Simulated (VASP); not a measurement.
# Cd2TeO (P6/mmm) in VASP: a series of runs, part 3 of 3

VASP 6.6.1. The steps go on from the part before.

**6. Relaxation of cell and atoms, PBE**

This run uses another cell than the first one, of 22.45 Å³/atom, 1.052 times its volume.

INCAR reads:

```
ALGO     = Fast           # electronic algorithm
EDIFF    = 1E-4           # SCF threshold, eV
EDIFFG   = -0.08          # ionic threshold
ENCUT    = 520            # plane-wave cutoff, eV
GGA      = PE             # functional
IBRION   = 2              # ionic algorithm
ISIF     = 3              # what is computed and relaxed
ISMEAR   = 0              # smearing method
LASPH    = T              # aspherical terms in the spheres
LCHARG   = F              # write CHGCAR
LREAL    = F              # projectors in reciprocal space
LWAVE    = F              # write WAVECAR
NELM     = 60             # most SCF steps
NSW      = 24             # ionic steps
PREC     = Normal         # precision mode
SIGMA    = 0.15           # smearing width, eV
```

KPOINTS reads:

```
k-points
0
Gamma
  4 4 4
```

POSCAR reads:

```
Cd2TeO
1.0
    4.7635569300      0.0000000000      0.0000000000
   -2.3817784700      4.1253613200      0.0000000000
    0.0000000000      0.0000000000      4.5686530100
Cd Te O
2 1 1
Direct
    0.3333333300      0.6666666700      0.5000000000
    0.6666666700      0.3333333300      0.5000000000
    0.0000000000      0.0000000000      0.0000000000
    0.0000000000      0.0000000000      0.5000000000
```

Potentials or basis: VASP PAW PBE potentials, release 64 (Cd, Te, O).

Run with:

```sh
cat potpaw_PBE.64/Cd/POTCAR potpaw_PBE.64/Te/POTCAR potpaw_PBE.64/O/POTCAR > POTCAR
mpirun -np 1 vasp_std > vasp.out
```

OUTCAR:

```text
EDIFF = 1E-4
   EDIFFG = -0.08
   ENCUT = 520
   GGA = PE
   IBRION = 2
   ISIF = 3
   ISMEAR = 0
   LASPH = T
   LREAL = F
   NELM = 60
   NSW = 24
   PREC = Normal

 ion  position               nearest neighbor table
   1  0.333  0.667  0.500-   2 2.75   4 2.75   2 2.75   4 2.75   4 2.75   2 2.75   3 3.58   3 3.58
                             3 3.58   3 3.58   3 3.58   3 3.58
   2  0.667  0.333  0.500-   1 2.75   4 2.75   1 2.75   4 2.75   4 2.75   1 2.75   3 3.58   3 3.58
                             3 3.58   3 3.58   3 3.58   3 3.58
   3  0.000  0.000  0.000-   4 2.28   4 2.28   1 3.58   1 3.58   2 3.58   2 3.58   2 3.58   2 3.58
                             1 3.58   1 3.58   2 3.58   2 3.58   1 3.58   1 3.58
   4  0.000  0.000  0.500-   3 2.28   3 2.28   1 2.75   2 2.75   2 2.75   1 2.75   2 2.75   1 2.75

  LATTYP: Found a hexagonal cell.
 ALAT       =     4.7635569300
 C/A-ratio  =     0.9590843727

  Lattice vectors:

[... 180 lines left out ...]
  Total        1.2387027      1.2387027      0.0813839     -0.0000000      0.0000000      0.0000000
  in kB       22.1052857     22.1052858      1.4523381     -0.0000000      0.0000000      0.0000000
  external PRESSURE =      15.2209699 kB  Pullay stress =       0.0000000 kB
[... 215 lines left out ...]
--------------------------------------- Ionic step        7  -------------------------------------------

 number of electron      36.0000035 magnetization

 Free energy of the ion-electron system (eV)
  ---------------------------------------------------
  ext. energy  EPLUGINS =         0.00000000
  ---------------------------------------------------
  free energy    TOTEN  =        -9.44420406 eV

  energy without entropy =       -9.41117704  energy(sigma->0) =       -9.42769055

 E-fermi :   3.1047     XC(G=0):  -9.7323

 val. band max:        3.0789238758   @ k =   0.5000   0.0000   0.0000
 cond. band min:       3.1595446638   @ k =   0.2500   0.2500   0.2500
 fundamental gap:      0.0806207880
 Fermi energy:         3.1046856372

 k-point     1 :       0.0000    0.0000    0.0000
  band No.  band energies     occupation
      1     -15.1573      2.00000
      2      -6.6609      2.00000
      3      -5.6749      2.00000
      4      -5.6347      2.00000
      5      -5.6347      2.00000
      6      -5.5663      2.00000
[... 320 lines left out ...]
  FREE ENERGIE OF THE ION-ELECTRON SYSTEM (eV)
  ---------------------------------------------------
  free  energy   TOTEN  =        -9.4442040644 eV

  energy  without entropy=       -9.4111770408  energy(sigma->0) =       -9.42769055

 reached required accuracy - stopping structural energy minimisation
```

OSZICAR:

```text
N       E                     dE             d eps       ncg     rms          rms(c)
DAV:   1     0.250224743781E+03    0.25022E+03   -0.18079E+04   528   0.152E+03
DAV:   2     0.194686084125E+01   -0.24828E+03   -0.24051E+03   630   0.372E+02
DAV:   3    -0.119784403882E+02   -0.13925E+02   -0.13827E+02   600   0.873E+01
[... 54 lines left out ...]
RMM:   3    -0.947179045755E+01    0.52200E-01   -0.11890E-01   533   0.211E+00    0.124E+00
RMM:   4    -0.944878132653E+01    0.23009E-01   -0.25570E-02   532   0.963E-01    0.672E-01
RMM:   5    -0.944434860187E+01    0.44327E-02   -0.85419E-03   532   0.626E-01    0.294E-01
RMM:   6    -0.944418361733E+01    0.16498E-03   -0.13378E-03   465   0.212E-01    0.162E-01
RMM:   7    -0.944420406438E+01   -0.20447E-04   -0.33111E-04   330   0.113E-01
   7 F= -.94442041E+01 E0= -.94276906E+01  d E =-.108754E-01
```

Run time: 33 s. Hardware: 1 thread of AMD EPYC 9R45 (Zen 5), shared host; peak memory 0.14 GiB.

What came out:

```yaml
Free_energy: -9.4442 eV
Relaxed_volume: 23.65 Å³/atom
Relaxed_cell: a = 5.014 Å, b = 5.014 Å, c = 4.344 Å, α = 90.00°, β = 90.00°, γ = 120.00°
Space_group_after_relaxing_to_0.05_Å: P6/mmm (No. 191)
Energy_gained_by_relaxing: 11.8 meV/atom
Ionic_steps: 7
Pressure_after_relaxing: 0.2 GPa
Band_gap_on_the_k_mesh: none (metal or under the smearing width)
```

Stress tensor (GPa, compression positive):
```
0.29 0.00 0.00
0.00 0.29 0.00
0.00 0.00 0.03
```

The path:
```csv
step,energy change (eV),largest force (eV/Å),pressure (GPa),volume (Å³)
1,0.0000,0.0000,1.52,89.78
2,-0.0210,0.0000,-0.18,92.57
3,-0.0214,0.0000,-0.42,93.01
4,-0.0284,0.0000,-0.07,92.76
5,-0.0363,0.0000,0.80,92.15
6,-0.0398,0.0000,0.40,92.77
7,-0.0472,0.0000,0.20,94.59
```

Final structure:
```
Cd Te O
1.0
     5.01441    0.00000    0.00000
    -2.50721    4.34261    0.00000
     0.00000    0.00000    4.34369
Cd Te O
2 1 1
Cartesian
  0.0000 2.8951 2.1718
  2.5072 1.4475 2.1718
  0.0000 0.0000 0.0000
  0.0000 0.0000 2.1718
```

Caveat: the k mesh is coarse (spacing up to 0.38 Å⁻¹), so the values aren't converged; the relaxation stopped at a loose force limit of 0.08 eV/Å, so its end isn't a converged minimum. Spin-orbit coupling is left out, which matters for the levels of Te.

**7. Overview**

```tsv
k mesh	gap on the mesh (eV)	pressure (GPa)	relaxed volume (Å³/atom)
4 × 4 × 3	none	-0.2	22.33
3 × 3 × 4	none	-0.3	23.72
4 × 4 × 4	none	0.2	23.65
```

Alike in all rows: task relaxation of cell and atoms; level PBE; potentials or basis VASP PAW PBE potentials, release 64 (Cd, Te, O); no spin polarisation; cell relaxed; cutoff (eV) 520; smearing gaussian 0.15 eV; the mesh is coarse, so values aren't converged.

Caveats: all runs use coarse meshes; the relaxation stopped at a loose force limit of 0.08 eV/Å, so its end isn't a converged minimum.

Total energies depend on the potentials used, so only differences within one code and one set of settings carry meaning.
